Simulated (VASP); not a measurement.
Computed with PBE GGA, VASP's PBE PAW potentials (set 64) (plane waves; VASP 6.6.1).

VASP input:

POSCAR:
```
Y
1
    1.8784030000    -3.2157880000     0.0000000000
    1.8784030000     3.2157880000     0.0000000000
    0.0000000000     0.0000000000     5.7867200000
Y
2
Direct
  0.3333330000   0.6666670000   0.2500000000
  0.6862160000   0.3528820000   0.7500000000
```

INCAR:
```
SYSTEM = Y
PREC = Accurate
ENCUT = 400
EDIFF = 1E-6
NELM = 100
ALGO = Normal
LREAL = .FALSE.
LASPH = .TRUE.
ISMEAR = 1
SIGMA = 0.1
GGA = PE
LMAXMIX = 4
LWAVE = .FALSE.
LCHARG = .FALSE.
ISIF = 2
```

**KPOINTS**
```
Automatic mesh
0
G
 10 10 6
```

POTCAR, in this order: Y_sv (PBE.64 set). Program: vasp_std.

Output

### OSZICAR
```
       N       E                     dE             d eps       ncg     rms          rms(c)
DAV:   1     0.759343819953E+02    0.75934E+02   -0.10277E+04  6328   0.115E+03
DAV:   2    -0.616564500734E+01   -0.82100E+02   -0.81225E+02  7799   0.252E+02
DAV:   3    -0.131409019297E+02   -0.69753E+01   -0.69006E+01 11868   0.440E+01
DAV:   4    -0.132763667533E+02   -0.13546E+00   -0.13536E+00  7051   0.705E+00
DAV:   5    -0.132801642421E+02   -0.37975E-02   -0.37973E-02  9178   0.908E-01    0.313E+01
DAV:   6    -0.129136172342E+02    0.36655E+00   -0.47756E-01  6268   0.484E+00    0.194E+01
DAV:   7    -0.128425854071E+02    0.71032E-01   -0.92687E-01  7675   0.623E+00    0.181E+00
DAV:   8    -0.128322483015E+02    0.10337E-01   -0.19029E-01  7633   0.279E+00    0.145E+00
DAV:   9    -0.128309348377E+02    0.13135E-02   -0.39354E-03  9314   0.440E-01    0.342E-01
DAV:  10    -0.128311186104E+02   -0.18377E-03   -0.25035E-03  6394   0.517E-01    0.513E-01
DAV:  11    -0.128309777177E+02    0.14089E-03   -0.27723E-04  6698   0.171E-01    0.363E-02
DAV:  12    -0.128309737970E+02    0.39208E-05   -0.32402E-05  7518   0.542E-02    0.211E-02
DAV:  13    -0.128309756710E+02   -0.18740E-05   -0.59603E-06  6709   0.253E-02    0.136E-03
DAV:  14    -0.128309757012E+02   -0.30194E-07   -0.11388E-07  3813   0.231E-03
   1 F= -.12830976E+02 E0= -.12831790E+02  d E =0.244406E-02
```

File OUTCAR:
```
------------------------ aborting loop because EDIFF is reached ----------------------------------------
  FORCE on cell =-STRESS in cart. coord.  units (eV):
  Direction    XX          YY          ZZ          XY          YZ          ZX
  --------------------------------------------------------------------------------------
  Total       -1.2142596     -0.9479311     -1.1110786     -0.0916487      0.0000000      0.0000000
  in kB      -27.8280952    -21.7244450    -25.4634193     -2.1003823      0.0000000      0.0000000
  external PRESSURE =     -25.0053198 kB  Pullay stress =       0.0000000 kB
  volume of cell :       69.91
      direct lattice vectors                 reciprocal lattice vectors
     1.878403000 -3.215788000  0.000000000     0.266183561 -0.155482886  0.000000000
     1.878403000  3.215788000  0.000000000     0.266183561  0.155482886  0.000000000
     0.000000000  0.000000000  5.786720000     0.000000000  0.000000000  0.172809467
 POSITION                                       TOTAL-FORCE (eV/Angst)
 -----------------------------------------------------------------------------------
      1.87840      1.07193      1.44668         0.092510      0.009751     -0.000000
      1.95184     -1.07193      4.34004        -0.092510     -0.009751      0.000000
 -----------------------------------------------------------------------------------
    total drift:                               -0.000003      0.000000      0.000000
  FREE ENERGIE OF THE ION-ELECTRON SYSTEM (eV)
  ---------------------------------------------------
  free  energy   TOTEN  =       -12.8309757012 eV

  energy  without entropy=      -12.8334197639  energy(sigma->0) =      -12.83179039
```
(Selected blocks of OUTCAR.)

The compound is Y in the hcp structure. The cell was not relaxed at this level, atoms are displaced from their ideal sites.
